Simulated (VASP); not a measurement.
# LaP (Pm-3m) in VASP: settings compared

LaP is run at these levels: PBE-based screened hybrid with 40 % exact exchange, PBE-based screened hybrid with 35 % exact exchange, PBEsol; tasks: single point.

Everything below comes from runs of VASP 6.6.1. Logs are shortened: lines on timing, memory, paths and dates and some standing lists are left out, and cuts for length are marked.

## Step 1: The cell of the first run

Symmetry: Pm-3m, No. 221, cubic system. Conventional cell: a = 3.650 Å, b = 3.650 Å, c = 3.650 Å, α = 90.00°, β = 90.00°, γ = 90.00°. La (site symmetry m-3m) has 8 P at 3.16 Å and 6 La at 3.65 Å within 4.2 Å. Within 4.2 Å of P (site symmetry m-3m) lie 8 La at 3.16 Å and 6 P at 3.65 Å.

## Step 2: Single point, PBE-based screened hybrid with 40 % exact exchange

Contents of POSCAR:

```
LaP
1.0
    3.6496601442      0.0000000000      0.0000000000
    0.0000000000      3.6496601442      0.0000000000
    0.0000000000      0.0000000000      3.6496601442
La P
1 1
Direct
    0.0000000000      0.0000000000      0.0000000000
    0.5000000000      0.5000000000      0.5000000000
```

Contents of INCAR.step1:

```
SYSTEM = LaP
ALGO = Normal ; EDIFF = 1E-5
ENCUT = 400 ; GGA = PE
GGA_COMPAT = .False. ; ISIF = 2
ISMEAR = -1 ; LASPH = .True.
LMAXMIX = 6 ; LREAL = .False.
LWAVE = .True. ; NBANDS = 15
NELM = 200 ; PREC = Accurate
SIGMA = 0.02
```

Contents of INCAR.step2:

```
SYSTEM = LaP
AEXX = 0.4 ; ALGO = Normal
EDIFF = 1E-6 ; ENCUT = 400
GGA = PE ; GGA_COMPAT = .False.
HFSCREEN = 0.5 ; ISIF = 2
ISMEAR = -1 ; ISTART = 1
LASPH = .True. ; LCHARG = .True.
LELF = .True. ; LHFCALC = .True.
LMAXMIX = 6 ; LREAL = .False.
LVHAR = .True. ; LWAVE = .False.
NBANDS = 15 ; NELM = 200
PREC = Accurate ; PRECFOCK = Normal
SIGMA = 0.02
```

Contents of KPOINTS:

```
k-points
0
Gamma
  4 4 4
  0 0 0
```

Potentials or basis: VASP PAW PBE potentials, release 64 (La, P).

Command:

```sh
> cat potpaw_PBE.64/La/POTCAR potpaw_PBE.64/P/POTCAR > POTCAR
> cp INCAR.step1 INCAR
> mpirun -np 1 vasp_std > vasp.out
> cp INCAR.step2 INCAR
> mpirun -np 1 vasp_std > vasp.out
```

OUTCAR:

```text
SYSTEM = LaP
   AEXX = 0.4
   EDIFF = 1E-6
   ENCUT = 400
   GGA = PE
   HFSCREEN = 0.5
   ISIF = 2
   ISMEAR = -1
   ISTART = 1
   LASPH = .True.
   LHFCALC = .True.
   LREAL = .False.
   NELM = 200
   PREC = Accurate
   PRECFOCK = Normal

 ion  position               nearest neighbor table
   1  0.000  0.000  0.000-   2 3.16   2 3.16   2 3.16   2 3.16   2 3.16   2 3.16   2 3.16   2 3.16

   2  0.500  0.500  0.500-   1 3.16   1 3.16   1 3.16   1 3.16   1 3.16   1 3.16   1 3.16   1 3.16

  LATTYP: Found a simple cubic cell.
 ALAT       =     3.6496601442

  Lattice vectors:

 A1 = (   3.6496601442,   0.0000000000,   0.0000000000)
 A2 = (   0.0000000000,   3.6496601442,   0.0000000000)
 A3 = (   0.0000000000,   0.0000000000,   3.6496601442)

Analysis of symmetry for initial positions (statically):
=====================================================================
 Subroutine PRICEL returns:
 Original cell was already a primitive cell.

 Routine SETGRP: Setting up the symmetry group for a
 simple cubic supercell.

 Subroutine GETGRP returns: Found 48 space group operations
 (whereof 48 operations were pure point group operations)
 out of a pool of 48 trial point group operations.

The static configuration has the point symmetry O_h .

Analysis of symmetry for dynamics (positions and initial velocities):
=====================================================================
 Subroutine PRICEL returns:
 Original cell was already a primitive cell.

 Routine SETGRP: Setting up the symmetry group for a
 simple cubic supercell.

 Subroutine GETGRP returns: Found 48 space group operations
 (whereof 48 operations were pure point group operations)
 out of a pool of 48 trial point group operations.

The dynamic configuration has the point symmetry O_h .

 Subroutine INISYM returns: Found 48 space group operations
 (whereof 48 operations are pure point group operations),
 and found     1 'primitive' translations

----------------------------------------------------------------------------------------

                                     Primitive cell

  volume of cell :      48.6135

  direct lattice vectors                    reciprocal lattice vectors
     3.649660144  0.000000000  0.000000000     0.273998115  0.000000000  0.000000000
     0.000000000  3.649660144  0.000000000     0.000000000  0.273998115  0.000000000
     0.000000000  0.000000000  3.649660144     0.000000000  0.000000000  0.273998115

  length of vectors
[... 85 lines left out ...]
   IMIX   =      1    mixing-type and parameters
     AMIX     =   0.40;   BMIX     =  1.00
     AMIX_MAG =   1.60;   BMIX_MAG =  1.00
  volume/ion in A,a.u.               =      24.31       164.03
  Fermi-wavevector in a.u.,A,eV,Ry     =   1.130305  2.135967 17.382666  1.277590
  Thomas-Fermi vector in A             =   2.267001
   LORBIT       =      0    0 simple, 1 ext, 2 COOP (PROOUT), +10 PAW based schemes
   GGA     = PE    functional components
   LHFCALC =     T    Hartree Fock is set to
   PRECFOCK=normal    Normal, Fast or Accurate (Low or Medium for compatibility)
   ENCUT4O =  -1.0   cutoff for four orbital integrals eV
   NKREDX  =     1    reduce k-point grid by
   NKREDY  =     1    reduce k-point grid by
   NKREDZ  =     1    reduce k-point grid by
   AEXX    =    0.4000 exact exchange contribution
   HFSCREEN=    0.5000 screening length (either q_TF or 0.3 A-1)
   HFSCREENC=   0.5000 screening length for correlation (either q_TF or 0.3 A-1)
   ENCUTFOCK=  -1.0 apply spherical cutoff to Coloumb kernel
   IVDW    =     0    specifies the selected vdW correction
   LEPSILON=     F    determine dielectric tensor
   LRPA    =     F    only Hartree local field effects (RPA)
 non-spin polarized calculation
  energy-cutoff  :      400.00
  volume of cell :       48.61
 maximum number of plane-waves:       912
 NGX is ok and might be reduce to    24
  NGX = 18; NGY = 18; NGZ = 18

 number of electron      15.9999999 magnetization

 Free energy of the ion-electron system (eV)
  ---------------------------------------------------
  ext. energy  EPLUGINS =         0.00000000
  ---------------------------------------------------
  free energy    TOTEN  =       -13.69673124 eV

  energy without entropy =      -13.69434368  energy(sigma->0) =      -13.69553746

 E-fermi :   8.1908     XC(G=0):  -8.1802

 val. band max:        8.1769678871   @ k =   0.2500   0.0000   0.0000
 cond. band min:       8.5958072891   @ k =   0.0000   0.0000   0.0000
 fundamental gap:      0.4188394020
 Fermi energy:         8.1908320350

 k-point     1 :       0.0000    0.0000    0.0000
  band No.  band energies     occupation
      1     -27.6199      2.00000
      2      -9.2944      2.00000
      3      -9.2944      2.00000
      4      -9.2944      2.00000
      5      -3.0904      2.00000
      6       7.6990      2.00000
      7       7.6990      2.00000
      8       8.5958      0.00000
      9       8.5958      0.00000
     10       8.5958      0.00000
     11      13.1656      0.00000
     12      13.1656      0.00000
     13      13.1656      0.00000
     14      13.6060      0.00000
[... 149 lines left out ...]
      2      -9.9703      2.00000
      3      -9.9703      2.00000
      4      -9.9703      2.00000
      5      -0.8176      2.00000
      6       3.9701      2.00000
      7       3.9701      2.00000
      8       3.9701      2.00000
      9      13.1429      0.00000
     10      13.1429      0.00000
     11      13.1429      0.00000
     12      13.7183      0.00000
     13      13.7183      0.00000
     14      13.7183      0.00000
     15      13.7505      0.00000

------------------------ aborting loop because EDIFF is reached ----------------------------------------

  FORCE on cell =-STRESS in cart. coord.  units (eV):
  Direction    XX          YY          ZZ          XY          YZ          ZX
  --------------------------------------------------------------------------------------
  -------------------------------------------------------------------------------------
  Total       -0.3980598     -0.3980598     -0.3980598      0.0000000      0.0000000     -0.0000000
  in kB      -13.1190285    -13.1190285    -13.1190285      0.0000000      0.0000000     -0.0000000
  external PRESSURE =     -13.1190285 kB  Pullay stress =       0.0000000 kB

 VOLUME and BASIS-vectors are now :
 -----------------------------------------------------------------------------
  energy-cutoff  :      400.00
  volume of cell :       48.61
      direct lattice vectors                 reciprocal lattice vectors
     3.649660144  0.000000000  0.000000000     0.273998115  0.000000000  0.000000000
     0.000000000  3.649660144  0.000000000     0.000000000  0.273998115  0.000000000
     0.000000000  0.000000000  3.649660144     0.000000000  0.000000000  0.273998115

 POSITION                                       TOTAL-FORCE (eV/Angst)
 -----------------------------------------------------------------------------------
      0.00000      0.00000      0.00000         0.000000      0.000000      0.000000
      1.82483      1.82483      1.82483         0.000000      0.000000      0.000000
 -----------------------------------------------------------------------------------
    total drift:                               -0.000001     -0.000003     -0.000005

  FREE ENERGIE OF THE ION-ELECTRON SYSTEM (eV)
  ---------------------------------------------------
  free  energy   TOTEN  =       -13.6967312404 eV

  energy  without entropy=      -13.6943436806  energy(sigma->0) =      -13.69553746
```

OSZICAR.step1:

```text
N       E                     dE             d eps       ncg     rms          rms(c)
DAV:   1     0.110475526837E+03    0.11048E+03   -0.48118E+03   300   0.116E+03
DAV:   2    -0.419620083709E+01   -0.11467E+03   -0.10549E+03   372   0.193E+02
DAV:   3    -0.124886039571E+02   -0.82924E+01   -0.81327E+01   447   0.779E+01
DAV:   4    -0.128864318976E+02   -0.39783E+00   -0.39510E+00   536   0.132E+01
DAV:   5    -0.128946827582E+02   -0.82509E-02   -0.82428E-02   407   0.185E+00    0.409E+00
DAV:   6    -0.126659815479E+02    0.22870E+00   -0.11207E+00   491   0.551E+00    0.267E+00
DAV:   7    -0.126630664140E+02    0.29151E-02   -0.48291E-02   492   0.226E+00    0.145E+00
DAV:   8    -0.126699808653E+02   -0.69145E-02   -0.37578E-02   392   0.153E+00    0.300E-01
DAV:   9    -0.126706125425E+02   -0.63168E-03   -0.58091E-03   548   0.819E-01    0.100E-01
DAV:  10    -0.126706037601E+02    0.87825E-05   -0.39407E-04   485   0.162E-01    0.484E-02
DAV:  11    -0.126706100087E+02   -0.62486E-05   -0.16243E-04   466   0.668E-02    0.204E-02
DAV:  12    -0.126706006969E+02    0.93118E-05   -0.34422E-05   431   0.456E-02
   1 F= -.12670601E+02 E0= -.12668557E+02  d E =-.408837E-02
```

Run time: 5 min. Hardware: 1 thread of Intel Xeon 8481C, shared host; peak memory 0.25 GiB.

What came out:

- Free energy: -13.6967 eV
- Pressure: -1.3 GPa
- Band gap on the k mesh: zero (bands 8 and 9 overlap by 0.48 eV)

Levels at points of the mesh, in eV from the Fermi level:
```
           k point  band 4  band 5  band 6  band 7  band 8  band 9  band 10  band 11  band 12  band 13
(0.00, 0.00, 0.00)  -17.49  -11.28   -0.49   -0.49    0.40    0.40     0.40     4.97     4.97     4.97
(0.50, 0.00, 0.00)  -17.36   -9.49   -4.36   -0.89   -0.89    0.71     3.47     4.70     4.85     4.85
(0.50, 0.50, 0.00)  -17.25  -10.20   -1.95   -1.95    0.46    0.68     2.73     2.73     3.29     4.83
(0.50, 0.50, 0.50)  -18.16   -9.01   -4.22   -4.22   -4.22    4.95     4.95     4.95     5.53     5.53
```

Caveat: the k points lie up to 0.43 Å⁻¹ apart; the structure was generated, so it needn't be the stable form of LaP; the PAW data sets were made with another functional, which shifts forces and pressure a little; spin-orbit coupling is left out, which moves the levels of the heavy elements.

(Part 1 of 2 ends here.)

The gap in the log of VASP goes by the Fermi energy; the results here count the filled bands.